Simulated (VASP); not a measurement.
A convergence study with VASP on CuI (space group P6_3mc): one setting is varied, all else stays as given below, so the limit is that of these other settings.

```
CuI
1.0
    4.24370     0.00000     0.00000
   -2.12185     3.67515     0.00000
    0.00000     0.00000     6.98836
Cu I
2 2
Cartesian
  2.12185   1.22505   6.09860
  0.00000   2.45010   2.60442
  2.12185   1.22505   3.51039
  0.00000   2.45010   0.01621
```

Method: PBE GGA, VASP's PBE PAW potentials (set 64) (plane waves; VASP). The tightest run used: 550 eV cut-off, 15×15×9 Γ-centred mesh, Gaussian smearing of 0.050 eV, potentials Cu I.

Q: The settings run are 1×1×1 mesh; 2×2×1 mesh; 3×3×2 mesh; 4×4×2 mesh; 5×5×3 mesh; 6×6×3 mesh; 7×7×4 mesh; 8×8×5 mesh; 9×9×5 mesh; 10×10×6 mesh; 11×11×6 mesh; 12×12×7 mesh; 13×13×7 mesh; 14×14×8 mesh; 15×15×9 mesh. From which on does the stress (every component) stay within 0.5 GPa of the tightest run?

A: From 4×4×2 mesh on: it is off by 0.25 there and by no more than 0.5 in any finer run, while 3×3×2 mesh is off by 0.91.
```tsv
setting	E (eV/atom)	pressure (GPa)	irreducible k-points	difference judged (GPa)
1×1×1 mesh	0.1474	27.35	1	34.15
2×2×1 mesh	-2.5746	3.31	2	4.51
3×3×2 mesh	-2.7336	1.86	6	0.91
4×4×2 mesh	-2.7664	1.46	8	0.25
5×5×3 mesh	-2.7725	1.37	10	0.08
6×6×3 mesh	-2.7741	1.33	14	0.02
7×7×4 mesh	-2.7748	1.32	24	0.01
8×8×5 mesh	-2.7750	1.32	30	0.01
9×9×5 mesh	-2.7750	1.32	36	0.01
10×10×6 mesh	-2.7750	1.33	56	0.01
11×11×6 mesh	-2.7750	1.31	64	0.00
12×12×7 mesh	-2.7750	1.33	76	0.01
13×13×7 mesh	-2.7750	1.32	84	0.01
14×14×8 mesh	-2.7750	1.31	120	0.00
15×15×9 mesh	-2.7750	1.31	135	0.00
```

Left out are rungs that failed or repeat a setting and relaxations that didn't move; long series are thinned to 24 rows.

The structure comes from a computed database's CuI entry (P6_3mc); how it stands against other phases isn't given here. The cell was not relaxed at this level.
